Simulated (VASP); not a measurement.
Level of theory: PBE GGA, VASP's PBE PAW potentials (set 64) (plane waves; VASP 6.6.1).

VASP ran on this input.

KPOINTS:
```
K-points
0
Gamma
5 5 5
0 0 0
```

**POSCAR**
```
KNbO3
1
    4.0129700000     0.0000000000     0.0000000000
    0.0000000000     4.0129700000     0.0000000000
    0.0000000000     0.0000000000     4.1102900000
K Nb O
1 1 3
Direct
  0.5000000000   0.5000000000   0.4999500000
  0.0000000000   0.0000000000   0.0149200000
  0.5000000000   0.0000000000   0.9741400000
  0.0000000000   0.5000000000   0.9741400000
  0.0000000000   0.0000000000   0.4716500000
```

**INCAR**
```
! general
SYSTEM  = KNbO3
PREC    = Accurate
ENCUT   = 520
LREAL   = F   ! projection in real space or not
LASPH   = T   ! aspherical one-centre terms

! electronic loop
EDIFF   = 1E-6
NELM    = 100
ALGO    = Normal
LMAXMIX = 4

! smearing
ISMEAR  = 0   ! Gaussian
SIGMA   = 0.05   ! width (eV)

! functional
GGA     = PE   ! PBE

! ions
ISIF    = 2

! output
LWAVE   = F
LCHARG  = F
```

POTCAR, in this order: K_sv Nb_sv O (PBE.64 set). Program: vasp_std.

The run wrote:

### OSZICAR
```
       N       E                     dE             d eps       ncg     rms          rms(c)
DAV:   1     0.399819110850E+03    0.39982E+03   -0.22745E+04   864   0.169E+03
DAV:   2    -0.203647315006E+02   -0.42018E+03   -0.41468E+03  1136   0.538E+02
DAV:   3    -0.473416089915E+02   -0.26977E+02   -0.26917E+02  1384   0.125E+02
DAV:   4    -0.481657921369E+02   -0.82418E+00   -0.82354E+00  1400   0.197E+01
DAV:   5    -0.481813599739E+02   -0.15568E-01   -0.15567E-01  1320   0.225E+00    0.195E+01
DAV:   6    -0.391540647074E+02    0.90273E+01   -0.56686E+01  1304   0.523E+01    0.861E+00
DAV:   7    -0.388925905754E+02    0.26147E+00   -0.48807E+00  1264   0.156E+01    0.433E+00
DAV:   8    -0.388902183875E+02    0.23722E-02   -0.57047E-01  1544   0.673E+00    0.139E+00
DAV:   9    -0.388743378736E+02    0.15881E-01   -0.11682E-01  1304   0.281E+00    0.586E-01
DAV:  10    -0.388755512310E+02   -0.12134E-02   -0.16125E-02  1208   0.102E+00    0.109E-01
DAV:  11    -0.388757503663E+02   -0.19914E-03   -0.12668E-03  1456   0.297E-01    0.639E-02
DAV:  12    -0.388757839607E+02   -0.33594E-04   -0.21948E-04  1192   0.993E-02    0.264E-02
DAV:  13    -0.388757979088E+02   -0.13948E-04   -0.83590E-05  1224   0.865E-02    0.967E-03
DAV:  14    -0.388757985612E+02   -0.65240E-06   -0.69807E-06  1288   0.211E-02
   1 F= -.38875799E+02 E0= -.38875799E+02  d E =-.505139E-22
```

### OUTCAR
```
------------------------ aborting loop because EDIFF is reached ----------------------------------------
  FORCE on cell =-STRESS in cart. coord.  units (eV):
  Direction    XX          YY          ZZ          XY          YZ          ZX
  --------------------------------------------------------------------------------------
  Total       -0.2473260     -0.2473260     -0.0966088      0.0000000      0.0000000      0.0000000
  in kB       -5.9865433     -5.9865433     -2.3384219      0.0000000      0.0000000      0.0000000
  external PRESSURE =      -4.7705028 kB  Pullay stress =       0.0000000 kB
  volume of cell :       66.19
      direct lattice vectors                 reciprocal lattice vectors
     4.012970000  0.000000000  0.000000000     0.249191995  0.000000000  0.000000000
     0.000000000  4.012970000  0.000000000     0.000000000  0.249191995  0.000000000
     0.000000000  0.000000000  4.110290000     0.000000000  0.000000000  0.243291836
 POSITION                                       TOTAL-FORCE (eV/Angst)
 -----------------------------------------------------------------------------------
      2.00649      2.00649      2.05494        -0.000000      0.000000     -0.014569
      0.00000      0.00000      0.06133        -0.000000     -0.000000      0.229885
      2.00649      0.00000      4.00400        -0.000000     -0.000000      0.077224
      0.00000      2.00649      4.00400         0.000000     -0.000000      0.077224
      0.00000      0.00000      1.93862         0.000000     -0.000000     -0.369764
 -----------------------------------------------------------------------------------
    total drift:                                0.000000     -0.000000     -0.000841
  FREE ENERGIE OF THE ION-ELECTRON SYSTEM (eV)
  ---------------------------------------------------
  free  energy   TOTEN  =       -38.8757985612 eV

  energy  without entropy=      -38.8757985612  energy(sigma->0) =      -38.87579856
```
(Selected blocks of OUTCAR.)

The structure comes from a computed database's KNbO3 entry (P4mm); how it stands against other phases isn't given here. The cell was not relaxed at this level.
